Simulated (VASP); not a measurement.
Here is the system:

```
CELL_PARAMETERS angstrom
      1.82324    -3.15795     0.00000
      1.82324     3.15795     0.00000
      0.00000     0.00000     5.48628
ATOMIC_POSITIONS crystal
  Mn 0.00000 0.00000 0.50000
  Mn 0.00000 0.00000 0.00000
  As 0.33333 0.66667 0.25000
  As 0.66667 0.33333 0.75000
```
Starting moments (μB, in the order of the record's atoms Mn Mn As As): 2.8 2.8 -0.1 -0.1.

Level of theory: PW91 GGA, VASP's PBE PAW potentials (set 64) (plane waves; VASP). Run with 520 eV cut-off, 11×11×6 Γ-centred mesh, tetrahedra with Blöchl corrections, potentials Mn_pv As.

The cores are frozen, which limits the accuracy of field gradients.

### Question
Give the principal components of the electric field gradient (V/Å²) and the asymmetry η at each nucleus.

### Answer

| atom | Vxx | Vyy | Vzz | η |
|---|---|---|---|---|
| Mn1 | 22.3 | 22.3 | -44.6 | 0.00 |
| Mn2 | 22.3 | 22.3 | -44.6 | 0.00 |
| As3 | -9.3 | -9.3 | 18.7 | 0.00 |
| As4 | -9.3 | -9.3 | 18.7 | 0.00 |

The compound is MnAs in the NiAs type structure. It was relaxed first, which changed the volume by -8 %.
